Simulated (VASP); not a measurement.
# Ag3P8 (a cell with a defect) in VASP: single point with PBE

Aim: the single point of Ag3P8 (a cell with a defect) with PBE.

All numbers are computed with VASP 6.6.1; they aren't measurements. Logs are shortened: lines on timing, memory, paths and dates and some standing lists are left out, and cuts for length are marked.

### Step 1. The structure

The cell holds a defect, 11 atoms: a = 6.109 Å, b = 4.740 Å, c = 7.982 Å, α = 90.30°, β = 67.19°, γ = 90.21°.

The cell was built by a generator and needn't be a form met in nature.

### Step 2. Single point, PBE

Contents of INCAR:

```
SYSTEM = Ag3P8
  PREC = Accurate
  ENCUT = 520
  EDIFF = 1E-6
  ISMEAR = -1
  SIGMA = 0.1
  LREAL = .FALSE.
  LASPH = .TRUE.
  NELM = 60
  ALGO = Fast
  ISIF = 2
  LWAVE = .FALSE.
  LCHARG = .FALSE.
  GGA = PE
  NBANDS = 48
```

Contents of KPOINTS:

```
Automatic mesh
0
Gamma
  3 4 3
  0 0.5 0.5
```

Contents of POSCAR:

```
Ag3P8
1.0
    6.1091320000     -0.0109400000      0.0176000000
   -0.0089020000      4.7397300000     -0.0102560000
    3.0731150000     -0.0199830000      7.3671440000
Ag P
3 8
Direct
    0.7285180000      0.4571800000      0.4255590000
    0.7653880000      0.9608190000      0.1054070000
    0.2236760000      0.5359560000      0.6099900000
    0.5657130000      0.7531910000      0.6972460000
    0.9328690000      0.2729600000      0.8134420000
    0.3973560000      0.2393290000      0.2809530000
    0.0577100000      0.7669420000      0.1925910000
    0.7928460000      0.0947810000      0.6001400000
    0.6596370000      0.5807010000      0.9214850000
    0.2085850000      0.8990750000      0.3889330000
    0.3394760000      0.3588220000      0.0564540000
```

Potentials or basis: VASP PAW PBE potentials, release 64 (Ag, P).

Run with:

```
$ cat potpaw_PBE.64/Ag/POTCAR potpaw_PBE.64/P/POTCAR > POTCAR
$ mpirun -np 1 vasp_std > vasp.out
```

OUTCAR:

```text
SYSTEM = Ag3P8
   PREC = Accurate
   ENCUT = 520
   EDIFF = 1E-6
   ISMEAR = -1
   LREAL = .FALSE.
   LASPH = .TRUE.
   NELM = 60
   ISIF = 2
   GGA = PE

 ion  position               nearest neighbor table
   1  0.729  0.457  0.426-   8 2.35   4 2.44   7 2.60   6 2.88   3 2.88   2 3.41   2 3.45
   2  0.765  0.961  0.105-   7 2.35   6 2.51   9 2.55   5 2.62   1 3.41   1 3.45
   3  0.224  0.536  0.610-   5 2.26  10 2.50   4 2.65   6 2.80   1 2.88
   4  0.566  0.753  0.697-   8 2.08   9 2.24   1 2.44   3 2.65
   5  0.933  0.273  0.813-   9 2.13   3 2.26   8 2.34   2 2.62
   6  0.397  0.239  0.281-  10 1.98  11 2.04   2 2.51   3 2.80   1 2.88
   7  0.058  0.767  0.193-  10 2.19   2 2.35  11 2.54   1 2.60
   8  0.793  0.095  0.600-   4 2.08   5 2.34   1 2.35  10 2.61
   9  0.660  0.581  0.921-  11 2.11   5 2.13   4 2.24   2 2.55
  10  0.209  0.899  0.389-   6 1.98   7 2.19   3 2.50   8 2.61
  11  0.339  0.359  0.056-   6 2.04   9 2.11   7 2.54

  LATTYP: Found a triclinic cell.
 ALAT       =     7.9824335788
 B/A-ratio  =     0.9961793493
 C/A-ratio  =     0.5937724892
 COS(alpha) =     0.0024200382
 COS(beta)  =     0.0052234626
 COS(gamma) =     0.7060218623

  Lattice vectors:

 A1 = (   3.0731150000,  -0.0199830000,   7.3671440000)
 A2 = (  -3.0360170000,  -0.0090430000,   7.3495440000)
 A3 = (   0.0089020000,  -4.7397300000,   0.0102560000)

Analysis of symmetry for initial positions (statically):
=====================================================================
 Subroutine PRICEL returns:
 Original cell was already a primitive cell.

 Routine SETGRP: Setting up the symmetry group for a
 triclinic supercell.

 Subroutine GETGRP returns: Found  1 space group operations
 (whereof  1 operations were pure point group operations)
 out of a pool of  2 trial point group operations.

The static configuration has the point symmetry C_1 .

Analysis of symmetry for dynamics (positions and initial velocities):
=====================================================================
 Subroutine PRICEL returns:
 Original cell was already a primitive cell.

 Routine SETGRP: Setting up the symmetry group for a
 triclinic supercell.

 Subroutine GETGRP returns: Found  1 space group operations
 (whereof  1 operations were pure point group operations)
 out of a pool of  2 trial point group operations.
[... 119 lines left out ...]
   ISYM   =      2    0-nonsym 1-usesym 2-fastsym
   POTIM  = 0.5000    time-step for ionic-motion
   TEBEG  =    0.0;   TEEND  =   0.0 temperature during run
   PSTRESS=    0.0 pullay stress
   NELECT =      73.0000    total number of electrons
   NUPDOWN=      -1.0000    fix difference up-down
   EMIN   =  10.00;   EMAX   =-10.00  energy-range for DOS
   EFERMI =   0.00;   METHOD = LEGACY
   ISMEAR =    -1;   SIGMA  =   0.10  broadening in eV -4-tet -1-fermi 0-gaus
   EFERMI_NEDOS =   21; number of points for ismear=-14 and -15
   IALGO  =     68    algorithm
   IMIX   =      4    mixing-type and parameters
     AMIX     =   0.40;   BMIX     =  1.00
     AMIX_MAG =   1.60;   BMIX_MAG =  1.00
  volume/ion in A,a.u.               =      19.37       130.71
  Fermi-wavevector in a.u.,A,eV,Ry     =   1.145549  2.164773 17.854677  1.312282
  Thomas-Fermi vector in A             =   2.282237
   LORBIT       =      0    0 simple, 1 ext, 2 COOP (PROOUT), +10 PAW based schemes
   GGA     = PE    functional components
   LHFCALC =     F    Hartree Fock is set to
   AEXX    =    0.0000 exact exchange contribution
   IVDW    =     0    specifies the selected vdW correction
   LEPSILON=     F    determine dielectric tensor
   LRPA    =     F    only Hartree local field effects (RPA)
 non-spin polarized calculation
 RMM-DIIS sequential band-by-band and
  energy-cutoff  :      520.00
  volume of cell :      213.06
 maximum number of plane-waves:      5761
 NGX is ok and might be reduce to    48
   NGX = 23   NGY = 17   NGZ = 29

 number of electron      72.9999999 magnetization

 Free energy of the ion-electron system (eV)
  ---------------------------------------------------
  ext. energy  EPLUGINS =         0.00000000
  ---------------------------------------------------
  free energy    TOTEN  =       -49.11199830 eV

  energy without entropy =      -49.01408022  energy(sigma->0) =      -49.06303926

 E-fermi :   6.1476     XC(G=0): -10.1032

 val. band max:        6.1361335856   @ k =  -0.0000   0.3750   0.5000
 cond. band min:       6.1498592385   @ k =  -0.3333   0.3750   0.1667
 fundamental gap:      0.0137256530
 Fermi energy:         6.1476421638

 k-point     1 :       0.0000    0.1250    0.1667
  band No.  band energies     occupation
      1      -8.7224      2.00000
      2      -7.5805      2.00000
      3      -6.4066      2.00000
      4      -5.0491      2.00000
      5      -4.5063      2.00000
      6      -3.5594      2.00000
[... 907 lines left out ...]
     47      10.5892      0.00000
     48      11.1027      0.00000

------------------------ aborting loop because EDIFF is reached ----------------------------------------

  FORCE on cell =-STRESS in cart. coord.  units (eV):
  Direction    XX          YY          ZZ          XY          YZ          ZX
  --------------------------------------------------------------------------------------
  -------------------------------------------------------------------------------------
  Total        6.4502703     11.9285157      5.8139081      3.2834308     -6.4924022     -1.4174946
  in kB       48.5044695     89.6995472     43.7191795     24.6906041    -48.8212913    -10.6592158
  external PRESSURE =      60.6410654 kB  Pullay stress =       0.0000000 kB

 VOLUME and BASIS-vectors are now :
 -----------------------------------------------------------------------------
  energy-cutoff  :      520.00
  volume of cell :      213.06
      direct lattice vectors                 reciprocal lattice vectors
     6.109132000 -0.010940000  0.017600000     0.163886610  0.000159880 -0.068362883
    -0.008902000  4.739730000 -0.010256000     0.000376626  0.210984088  0.000415178
     3.073115000 -0.019983000  7.367144000    -0.000390998  0.000293335  0.135901707

 POSITION                                       TOTAL-FORCE (eV/Angst)
 -----------------------------------------------------------------------------------
      5.75433      2.15044      3.14329        -0.189512      0.186886     -1.192445
      4.99123      4.54354      0.78017        -0.370961      0.218815     -0.424895
      3.23626      2.52565      4.49232         1.010016      0.895966     -0.873011
      5.59203      3.54980      5.13894        -0.458524     -0.131872      0.875070
      8.19639      1.26730      6.00636        -1.114487     -1.473134      0.103629
      3.28877      1.12439      2.07436         3.184251      2.203414      0.862570
      0.93758      3.63062      1.41200         1.350611     -1.877452      0.054493
      6.68706      0.42857      4.43430         2.054431     -0.261340      0.190379
      6.85647      2.72674      6.79437         0.429632      1.629389     -0.398251
      2.46151      4.25132      2.85978        -2.751321     -2.110120      1.480991
      2.24420      1.69588      0.41820        -3.144135      0.719447     -0.678530
 -----------------------------------------------------------------------------------
    total drift:                                0.000235     -0.000016      0.000010

  FREE ENERGIE OF THE ION-ELECTRON SYSTEM (eV)
  ---------------------------------------------------
  free  energy   TOTEN  =       -49.1119983006 eV

  energy  without entropy=      -49.0140802238  energy(sigma->0) =      -49.06303926
```

Wall time 6.2 min (1 thread of Intel Xeon Platinum 8375C at 2.90GHz (Ice Lake), shared host); peak memory 0.38 GiB.

Results:

* Free energy: -49.1120 eV
* Pressure: 6.1 GPa
* Largest force: 3.967 eV/Å
* Band gap on the k mesh: none (metal or under the smearing width)

Forces in eV/Å, atoms in the order of the input:
```
Ag  -0.190  0.187 -1.192
Ag  -0.371  0.219 -0.425
Ag   1.010  0.896 -0.873
P   -0.459 -0.132  0.875
P   -1.114 -1.473  0.104
P    3.184  2.203  0.863
P    1.351 -1.877  0.054
P    2.054 -0.261  0.190
P    0.430  1.629 -0.398
P   -2.751 -2.110  1.481
P   -3.144  0.719 -0.679
```

Stress tensor (GPa, compression positive):
```
 4.85  2.47 -1.07
 2.47  8.97 -4.88
-1.07 -4.88  4.37
```

Caveat: the k mesh is coarse (spacing up to 0.37 Å⁻¹), so the values aren't converged.
